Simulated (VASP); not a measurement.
Here is a VASP 6.6.1 calculation.

File INCAR:

```
SYSTEM = HI2O
PREC = Accurate ; ENCUT = 520
EDIFF = 1E-7 ; ISMEAR = -1
SIGMA = 0.1 ; LREAL = .False.
LASPH = .True. ; NELM = 100
ALGO = Fast ; ISIF = 2
LWAVE = .False. ; LCHARG = .True.
GGA = PE ; LELF = .True.
LVHAR = .True. ; NBANDS = 31
```

KPOINTS

```
Automatic mesh
0
Gamma
  5 3 3
  0.5 0 0
```

Contents of POSCAR:

```
HI2O
1.0
    0.0045627800      3.6152054800      0.0078418100
    7.1970711600     -1.7985641500     -0.0159613200
    1.8697274600     -0.0122850100     -6.7506879000
H I O
2 4 2
Direct
    0.9991400000      0.9925800000      0.7057660000
    0.9823180000      0.0032390000      0.2888160000
    0.1738930000      0.2669790000      0.9328860000
    0.8712730000      0.7516530000      0.0705100000
    0.1373270000      0.3153250000      0.4144660000
    0.8196820000      0.6971990000      0.5793760000
    0.5061330000      0.9947090000      0.6997920000
    0.5113550000      0.9952180000      0.2854160000
```

Potentials or basis: VASP PAW PBE potentials, release 64 (H, I, O).

Run with:

```sh
$ cat potpaw_PBE.64/H/POTCAR potpaw_PBE.64/I/POTCAR potpaw_PBE.64/O/POTCAR > POTCAR
$ mpirun -np 1 vasp_std > vasp.out
```

Task: Estimate the pressure.

Result: -5.5 GPa.

Task: Estimate the band gap on the k mesh.

Result: None (metal or under the smearing width).

Task: What does it give for the largest force?

Result: 1.790 eV/Å.

Forces in eV/Å, atoms in the order of the input:
```
H   -0.075 -0.310  0.131
H    0.003 -1.708 -0.053
I    0.179  0.095  0.056
I   -0.136 -0.064  0.045
I   -0.225 -0.076 -0.124
I    0.299 -0.215  0.038
O   -0.013  0.493 -0.198
O   -0.031  1.787  0.106
```

Caveat: forces of over 1 eV/Å show positions far from the minimum, so gaps and moduli don't describe the material at rest. Spin-orbit coupling is left out, which matters for the levels of I.

Timing: the PBE single point behind this (8 atoms in its input) took 2 min on one MPI rank of AMD EPYC 9R14 (Zen 4). The host was shared with other jobs, which can slow a run.
